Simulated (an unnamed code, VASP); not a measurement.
**SiC (SiC strained to the junction's net) in two plane-wave programs**

One calculation is typed for both programs; each brings its own data sets. How far apart do they land? The cell is generated by rule, not measured, and may not be a known phase. The structure shown is the end of the unnamed-code relaxation below.

Method: plane waves, with VASP 6.6.1 beside it; PBE, in the unnamed code.

**1. The starting structure**

The structure is trigonal, space group R3m (No. 160). Conventional cell: a = 3.114 Å, b = 3.114 Å, c = 7.578 Å, α = 90.00°, β = 90.00°, γ = 120.00°. Nearest to Si lie 4 C at 1.90 Å. Nearest to C lie 4 Si at 1.90 Å. Farther neighbours are not listed.

**2. The unnamed code: relaxation, PBE**

The unnamed code runs on its default PAW (the set named soft_2) files.

This run makes the geometry at which the two programs are then compared.

Contents of input.yaml:

```yaml
crystal:
  lattice:
    - [3.114, 0.0, 0.0]
    - [-1.557, 2.6968031074, 0.0]
    - [0.0, 0.0, 7.5574525718]
  atoms:
    - { symbol: Si, position: [0.0, 0.0, 0.0] }
    - { symbol: C, position: [0.0, 0.0, 0.25] }
    - { symbol: Si, position: [0.3333333333, 0.6666666667, 0.3333333333] }
    - { symbol: C, position: [0.3333333333, 0.6666666667, 0.5833333333] }
    - { symbol: Si, position: [0.6666666667, 0.3333333333, 0.6666666667] }
    - { symbol: C, position: [0.6666666667, 0.3333333333, 0.9166666667] }
kpoints:
  mp_grid: { grid: [12, 12, 4] }
scf:
  occupations: { method: fermi_dirac, width: 0.1 }
  max_iter: 150
hamiltonian:
  xc: pbe
relax:
  f_tol: 0.01
  max_steps: 40
  cell: { fix: [a, b, angles] }
```

Command:

```console
$ dft run input.yaml --threads 4 --pin off --max-ram 16384MiB --backend cpu --events-out ev --progress --plain --runs-dir out
```

Numbers of over 12 decimals in the logs are rounded to 6 here.

What it wrote:

```text
Engine: dft, aarch64-unknown-linux-gnu
Pseudopotentials: kind: paw
Pseudopotential: Si, paw, valence charge 4, recommended cutoff 420 eV (normal), Si.paw
Pseudopotential: C, paw, valence charge 4, recommended cutoff 420 eV (normal), C.paw
Functional definition: PBE
  parameter kappa = 0.804
  parameter beta = 0.066725
  exchange = pbe_x(kappa = kappa, mu = beta*pi^2/3)
  correlation = pbe_c(beta = beta)
Crystal: 6 atoms, lattice volume = 63.466 Å³
Basis set: ecut = 420 eV, 1249 PW (Γ), exchange–correlation on 48×48×108 points (8 copies of the dense FFT grid, shifted against one another)
Bands: 18, of which v1, the nominal top of the filled ones, is band 12 counted from 1 (11 counted from 0)
Symmetry: 18 space group operations
Space group: R3m (ITA 160), of the structure as read, at distance tolerance 4.0e-5 Å
k-points: 69 of 576 (time reversal used)
Non-local potential: Si, projectors of the file, l = 0: 2, l = 1: 2, l = 2: 2
Non-local potential: C, projectors of the file, l = 0: 2, l = 1: 2, l = 2: 1
PAW form: soft (Blöchl's): semilocal exchange-correlation on the pseudo side does not see the compensation charge
PAW one-centre angular grid: Si, 110 points (default); XC on 64 Gauss nodes
PAW one-centre angular grid: C, 110 points (default); XC on 64 Gauss nodes
Initial density: superposition of atomic densities (neutral atoms: chi_scale 0, normalization atom), corrected by the library's trained network
Initial wavefunctions: pseudopotential atomic-orbital guess
Functional: x = pbe(κ = 0.804, μ = 0.219515), c = pbe(β = 0.066725)
SCF iter   1: F=—  HF=-2661.472627 eV  |F-HF|=—  |Δ(HF+E_count)|=         —  Δρ=2.44e-3  dr2=4.09e-3  ethr=1.77e-3  ⟨swp⟩=5.8  Hψ=7160  notcnv=0
preconditioner: auto → none  [insulator: Δε(μ)=1.319 eV  Ē_g=11.801 eV  σ=0.100 eV  W_gap=1.00  n_scr=4 (ndim 8)  ℏωp=22.8 eV  f_vac=0.000  D(μ)=0.00/eV (n_scr^D=0)  ε∞_Penn≈4.7]
SCF iter   2: F=—  HF=-2661.472541 eV  |F-HF|=—  |Δ(HF+E_count)|=   8.67e-5  Δρ=5.57e-4  dr2=6.20e-5  ethr=1.70e-5  ⟨swp⟩=2.3  Hψ=2600  notcnv=0
SCF iter   3: F=—  HF=-2661.472697 eV  |F-HF|=—  |Δ(HF+E_count)|=   1.57e-4  Δρ=2.59e-4  dr2=1.27e-5  ethr=2.58e-7  ⟨swp⟩=2.8  Hψ=2005  notcnv=0
iter 4 did not close the SCF: its close was put off for the readings that it lacked (scf_convergence_deferred on its scf_iter line)
SCF iter   4: F=-2661.472744 eV  HF=-2661.472744 eV  |F-HF|=1.97e-7  |Δ(HF+E_count)|=   4.65e-5  Δρ=1.38e-5  dr2=5.33e-8  ethr=5.29e-8  ⟨swp⟩=2.0  Hψ=1946  notcnv=0
iter 5 did not close the SCF: its close was put off for the readings that it lacked (scf_convergence_deferred on its scf_iter line)
SCF iter   5: F=-2661.472744 eV  HF=-2661.472744 eV  |F-HF|=8.78e-10  |Δ(HF+E_count)|=   2.24e-7  Δρ=1.49e-6  dr2=8.92e-10  ethr=2.22e-10  ⟨swp⟩=2.0  Hψ=1976  notcnv=0
SCF iter   6: F=-2661.472744 eV  HF=-2661.472744 eV  |F-HF|=2.36e-11  |Δ(HF+E_count)|=   1.03e-9  Δρ=2.15e-7  dr2=1.81e-11  ethr=3.72e-12  ⟨swp⟩=1.5  Hψ=3481  notcnv=0
SCF 1 converged in 6 iterations: F = -2661.472744 eV  dr2 = 1.81e-11
  greatest PAW one-centre occupation: 0.643 electrons in one spin orbital (limit 2), on the C atom at site 5 (counted from 0), in its partial waves of l = 0
relax step   1: F+E_penalty+E_count = -2661.47274410 eV  Δ(F+E_penalty+E_count) = +0.000e0 eV  max|allowed force component| = 8.111e-2 eV/Å  Δτ_max = 0.0000 Å  P = -1.490 GPa  Ω = 63.466 Å³  fix = [a, b, alpha, beta, gamma]  reactions: a -3.092, b -3.092 GPa  (6 SCF iters, dr2 threshold 1.00e-7 eV, accepted)
[...]
relax step   3: F+E_penalty+E_count = -2661.47365343 eV  Δ(F+E_penalty+E_count) = -2.755e-4 eV  max|allowed force component| = 2.144e-2 eV/Å  Δτ_max = 0.0010 Å  P = -2.082 GPa  Ω = 63.641 Å³  energy of the carried Pulay correction = -3.082e-4 eV  fix = [a, b, alpha, beta, gamma]  reactions: a -3.133, b -3.133 GPa  (6 SCF iters, dr2 threshold 6.00e-7 eV, accepted)
[...]
relax step   4: F+E_penalty+E_count = -2661.47369797 eV  Δ(F+E_penalty+E_count) = -4.454e-5 eV  max|allowed force component| = 1.603e-3 eV/Å  Δτ_max = 0.0005 Å  P = -2.072 GPa  Ω = 63.637 Å³  energy of the carried Pulay correction = -3.017e-4 eV  fix = [a, b, alpha, beta, gamma]  reactions: a -3.098, b -3.098 GPa  (6 SCF iters, dr2 threshold 2.87e-8 eV, accepted)
[...]
relax step   5: F+E_penalty+E_count = -2661.47402017 eV  Δ(F+E_penalty+E_count) = -3.222e-4 eV  max|allowed force component| = 1.612e-3 eV/Å  Δτ_max = 0.0000 Å  P = -2.064 GPa  Ω = 63.637 Å³  fix = [a, b, alpha, beta, gamma]  reactions: a -3.093, b -3.093 GPa  stress off target by 5.15e-3 GPa on what of the cell is left free  SCF on the basis re-selected at this cell (its energy is not comparable with the rows above)  (8 SCF iters)
basis re-selected at this cell: Δ(F+E_penalty+E_count) = -3.222e-4 eV, ΔP = +0.008 GPa vs the last step (what re-selecting the basis moved, of the pressure what is left beyond the Pulay correction that the steps carried, after the strain that the cell walked since its last selection, with what the two solves' SCF thresholds leave and, on support functions, any second-order correction that the steps lacked; it is no m [...]
SCF converged after 8 iterations
Free energy (F): -2661.474020 eV
Harris-Foulkes:  -2661.474020 eV  (|F-HF|=1.82e-12)
Internal energy: -2661.473967 eV  (E = F + TS)
E sigma→0 (E₀):  -2661.473993 eV
Entropy (-TS):   -0.000053 eV (-0.009 meV/atom)
Fermi energy:    9.954075 eV
--- Per-component energies (eV) ---
  E_band       = 80.183205
  E_kinetic    = 403.164619
  E_local      = -317.768340  (includes V_loc(G=0)·N_el)
  E_nonlocal   = 154.636015
  E_hartree    = 96.906687
  E_xc         = -315.184671
  E_vxc        = -326.383681  (∫ρ·V_xc dr)
  E_paw        = -1835.924869  (= ΣΔE_a)
  E_vpaw       = -27.278816  (= ΣTr[D̂ρ^β])
  E_aug_tail   = 0.000035  (compensation charges beyond the density's cutoff)
  E_ewald      = -847.303443
  E_smearing   = -0.000053  (= −TS)
  E_closure    = 0.000000  (closes the sum)
  Σ components = -2661.474020   (vs F -2661.474020, Δ=0.00e0)
--- Forces (eV/Å), atoms counted from 1 ---
  atom   1  Si    -0.00000000     0.00000000    -0.00161184
  atom   2  C     -0.00000000    -0.00000000     0.00161188
  atom   3  Si    -0.00000000     0.00000000    -0.00161184
  atom   4  C     -0.00000000    -0.00000000     0.00161188
  atom   5  Si    -0.00000000     0.00000000    -0.00161184
  atom   6  C     -0.00000000    -0.00000000     0.00161188
  max |Σ_I F_I| component: 1.04e-7 eV/Å
--- Stress (GPa, compression-positive) ---
       -3.093320      -0.000000       0.000000
       -0.000000      -3.093320       0.000000
        0.000000       0.000000      -0.005147
  P = ⅓ Tr σ = -2.0639 GPa (-20.639 kbar)
--- Relaxed structure (4 steps of the walk, 4 accepted, 1 SCFs on fresh bases) ---
  F+E_penalty+E_count = -2661.47402017 eV   max|allowed force component| = 1.612e-3 eV/Å   (the final SCF, on the basis selected at the relaxed cell)
  cell:  # Å, volume = 63.6375 Å³
    - [3.114000, 0, 0]
    - [-1.557000, 2.696803, 0]
    - [0, 0, 7.577832]
  atoms:
    - { symbol: Si, position: [0, 0, -0.000192057] }
    - { symbol: C, position: [0, 0, 0.250192] }
    - { symbol: Si, position: [0.333333, 0.666667, 0.333141] }
    - { symbol: C, position: [0.333333, 0.666667, 0.583525] }
    - { symbol: Si, position: [0.666667, 0.333333, 0.666475] }
    - { symbol: C, position: [0.666667, 0.333333, 0.916859] }
```

Wall time 8.5 s (4 threads of Arm Neoverse V2, shared host); peak memory 0.43 GiB.

**3. VASP: single point, PBE**

The same cell, functional, mesh and smearing now go to VASP, with its own data sets.

Lines of VASP's logs that name or quote its potential files are left out.

Contents of INCAR:

```
SYSTEM = SiC
PREC = Accurate
ENCUT = 600
EDIFF = 1E-06
NELM = 120
ISMEAR = -1
SIGMA = 0.1
LREAL = .FALSE.
ALGO = Normal
GGA = PE
NBANDS = 18
LORBIT = 11
LWAVE = .FALSE.
LCHARG = .FALSE.
ISIF = 2
LASPH = .TRUE.
GGA_COMPAT = .FALSE.
EFERMI = MIDGAP
KPAR = 2
```

Contents of POSCAR:

```
SiC
1.0
    3.1140000000      0.0000000000      0.0000000000
   -1.5570000000      2.6968031074      0.0000000000
    0.0000000000      0.0000000000      7.5778324679
Si C
3 3
Direct
    0.0000000000      0.0000000000      0.9998079430
    0.3333333333      0.6666666667      0.3331412764
    0.6666666667      0.3333333333      0.6664746097
    0.0000000000      0.0000000000      0.2501920570
    0.3333333333      0.6666666667      0.5835253903
    0.6666666667      0.3333333333      0.9168587236
```

Contents of KPOINTS:

```
Automatic mesh
0
Gamma
12 12 4
0 0 0
```

PAW data sets: Si and C (PBE family, release 64).

Command:

```console
$ mpirun -np 2 vasp_std
```

What it wrote:

```text
[banner, memory and clock lines left out]
running    2 mpi-ranks, on    1 nodes
 distrk:  each k-point on    1 cores,    2 groups
 distr:  one band on    1 cores,    1 groups

 POSCAR found type information on POSCAR SiC
 POSCAR found :  2 types and       6 ions
 LDA part: xc-table for (Slater+PW92), standard interpolation
 POSCAR, INCAR and KPOINTS ok, starting setup
 FFT: planning ... GRIDC
 FFT: planning ... GRID_SOFT
 FFT: planning ... GRID
 WAVECAR not read
 entering main loop
       N       E                     dE             d eps       ncg     rms          rms(c)
DAV:   1     0.670110827568E+02    0.67011E+02   -0.12221E+04  2484   0.132E+03
DAV:   2    -0.451601571588E+02   -0.11217E+03   -0.10745E+03  3250   0.212E+02
DAV:   3    -0.504851807701E+02   -0.53250E+01   -0.53098E+01  3240   0.461E+01
DAV:   4    -0.505383406487E+02   -0.53160E-01   -0.53114E-01  3558   0.511E+00
DAV:   5    -0.505388837389E+02   -0.54309E-03   -0.54290E-03  3282   0.486E-01    0.148E+01
DAV:   6    -0.453119224544E+02    0.52270E+01   -0.17332E+01  3110   0.206E+01    0.655E+00
DAV:   7    -0.452034930791E+02    0.10843E+00   -0.14031E+00  3526   0.629E+00    0.292E+00
DAV:   8    -0.451810283579E+02    0.22465E-01   -0.77160E-02  2862   0.167E+00    0.752E-01
DAV:   9    -0.451796937323E+02    0.13346E-02   -0.11850E-02  3134   0.669E-01    0.145E-01
DAV:  10    -0.451800737581E+02   -0.38003E-03   -0.94477E-04  3290   0.186E-01    0.611E-02
DAV:  11    -0.451801057011E+02   -0.31943E-04   -0.15213E-04  3206   0.816E-02    0.129E-02
DAV:  12    -0.451801075140E+02   -0.18130E-05   -0.53402E-06  3076   0.152E-02    0.376E-03
DAV:  13    -0.451801080333E+02   -0.51927E-06   -0.24441E-07  1884   0.354E-03
   1 F= -.45180108E+02 E0= -.45180081E+02  d E =-.537435E-04
```

Parts of OUTCAR (step 3):

```text
ion  position               nearest neighbor table
   1  0.000  0.000  1.000-   4 1.90   6 1.90   6 1.90   6 1.90   3 3.10   3 3.10   3 3.10   2 3.10
                             2 3.10   2 3.10
   2  0.333  0.667  0.333-   5 1.90   4 1.90   4 1.90   4 1.90   3 3.10   3 3.10   3 3.10   1 3.10
                             1 3.10   1 3.10
   3  0.667  0.333  0.666-   6 1.90   5 1.90   5 1.90   5 1.90   1 3.10   2 3.10   2 3.10   1 3.10
                             1 3.10   2 3.10
   4  0.000  0.000  0.250-   1 1.90   2 1.90   2 1.90   2 1.90
   5  0.333  0.667  0.584-   2 1.90   3 1.90   3 1.90   3 1.90
   6  0.667  0.333  0.917-   3 1.90   1 1.90   1 1.90   1 1.90

  LATTYP: Found a hexagonal cell.
 ALAT       =     3.1140000000
 C/A-ratio  =     2.4334722119

 Subroutine GETGRP returns: Found  6 space group operations
 (whereof  6 operations were pure point group operations)

The static configuration has the point symmetry C_3v.

 Found     69 irreducible k-points:

   k-points           NKPTS =     69   k-points in BZ     NKDIM =     69   number of bands    NBANDS=     18

   dimension x,y,z NGX =    28 NGY =   28 NGZ =   64
   dimension x,y,z NGXF=    56 NGYF=   56 NGZF=  128

   ENCUT  =  600.0 eV  44.10 Ry    6.64 a.u.   6.22  6.22 15.13*2*pi/ulx,y,z

   NELECT =      24.0000    total number of electrons

 k-points in reciprocal lattice and weights: Automatic mesh
   0.00000000  0.00000000  0.00000000       0.002
   0.08333333  0.00000000  0.00000000       0.010
   0.16666667  0.00000000  0.00000000       0.010
   0.25000000  0.00000000  0.00000000       0.010
   0.33333333  0.00000000  0.00000000       0.010
   0.41666667  0.00000000  0.00000000       0.010
   0.50000000  0.00000000  0.00000000       0.005
   0.08333333  0.08333333  0.00000000       0.010
   0.16666667  0.08333333  0.00000000       0.021
[...]
0.33333333  0.25000000  0.50000000       0.021
   0.33333333  0.33333333  0.50000000       0.003

 average (electrostatic) potential at core
       1 -80.7152       2 -80.7152       3 -80.7152       4 -45.1376       5 -45.1376
       6 -45.1376

 E-fermi :   8.6134

 k-point     1 :       0.0000    0.0000    0.0000
  band No.  band energies     occupation
    ...
      8       6.9533      2.00000
      9       6.9534      2.00000
     10       7.8101      1.99935
     11       7.8101      1.99935
     12       7.8689      1.99883
     13      13.2077      0.00000
     14      13.2077      0.00000
     15      13.7619      0.00000
     16      14.9220      0.00000
     17      14.9229      0.00000
    ...

 k-point     2 :       0.0833    0.0000    0.0000
  band No.  band energies     occupation
    ...
      8       6.6748      2.00000
      9       7.0848      2.00000
     10       7.2122      2.00000
     11       7.6542      1.99986
     12       7.7950      1.99944
     13      13.3547      0.00000
     14      13.6139      0.00000
     15      14.0560      0.00000
     16      14.8865      0.00000
     17      14.9194      0.00000
    ...

 k-point     3 :       0.1667    0.0000    0.0000
  band No.  band energies     occupation
    ...
      8       5.8425      2.00000
      9       5.9930      2.00000
     10       6.9327      2.00000
     11       7.2739      2.00000
     12       7.5689      1.99994
     13      12.5120      0.00000
     14      13.8121      0.00000
     15      14.1010      0.00000
     16      15.0539      0.00000
     17      15.3695      0.00000
    ...

  Total       -1.3012420     -1.3012420     -0.0690091      0.0000000      0.0000000      0.0000000
  in kB      -32.7608977    -32.7608977     -1.7374181      0.0000000      0.0000000      0.0000000
  external PRESSURE =     -22.4197378 kB  Pullay stress =       0.0000000 kB

  energy-cutoff  :      600.00
  volume of cell :       63.64
      direct lattice vectors                 reciprocal lattice vectors
     3.114000000  0.000000000  0.000000000     0.321130379  0.185404711  0.000000000
    -1.557000000  2.696803107  0.000000000     0.000000000  0.370809421  0.000000000
     0.000000000  0.000000000  7.577832468     0.000000000  0.000000000  0.131963857

 POSITION                                       TOTAL-FORCE (eV/Angst)
 -----------------------------------------------------------------------------------
      0.00000      0.00000      7.57638         0.000000     -0.000000     -0.001559
     -0.00000      1.79787      2.52449         0.000000     -0.000000     -0.001559
      1.55700      0.89893      5.05043         0.000000     -0.000000     -0.001559
      0.00000      0.00000      1.89591        -0.000000      0.000000      0.001559
     -0.00000      1.79787      4.42186        -0.000000      0.000000      0.001559
      1.55700      0.89893      6.94780        -0.000000      0.000000      0.001559
 -----------------------------------------------------------------------------------
    total drift:                                0.000000     -0.000000      0.000060

  FREE ENERGIE OF THE ION-ELECTRON SYSTEM (eV)
  ---------------------------------------------------
  free  energy   TOTEN  =       -45.1801080333 eV

  energy  without entropy=      -45.1800542898  energy(sigma->0) =      -45.18008116

 total charge
# of ion       s       p       d       tot
------------------------------------------
    1        0.706   0.953   0.000   1.659
    2        0.706   0.953   0.000   1.659
    3        0.706   0.953   0.000   1.659
    4        0.833   1.686   0.000   2.519
    5        0.833   1.686   0.000   2.519
    6        0.833   1.686   0.000   2.519
--------------------------------------------------
tot          4.616   7.918   0.000  12.535

[... 3 further parts left out ...]
```

The run ends at a pressure of -2.24 GPa, with forces up to 0.0016 eV/Å.

**4. Comparison**

Known differences besides the potentials themselves: the cutoff is 420 eV in the unnamed code and 600 eV in VASP; the unnamed code's pressure holds a Pulay correction, VASP's none. Total energies have different zeros and are not compared.

Both answers:

```csv
quantity,unnamed code,VASP,difference
pressure (GPa),-2.06,-2.24,+0.18
gap on the k mesh (eV),1.342,1.340,+0.002
```

A gap on the mesh is an upper bound, since the band edges may lie between its points.

**5. Results**

| Quantity | Value |
| --- | --- |
| difference in gap on the k mesh (single point, PBE) | 0.0017 eV |

The difference in gap on the k mesh is 0.0017 eV (single point, PBE), within the 0.08 eV picked in this series as the mark of a large difference. 1 further pair of this series is not shown here. How closely two codes agree says nothing of how well the functional describes the real material.

[Lines on the potential files, build, host, timing and source positions are cut from VASP's logs without a mark.]

[Logs are printed without paths, hosts, clocks, repeated set-up lines and the standing remarks that a program may print on its own settings, such as how far it seeks lower states.]

[Hosts, paths, dates, database ids (printed as entryN), source tags and the programs' standing remarks are cut or masked in the printed files.]

[VASP runs that did not converge can be left out without a line of their own.]
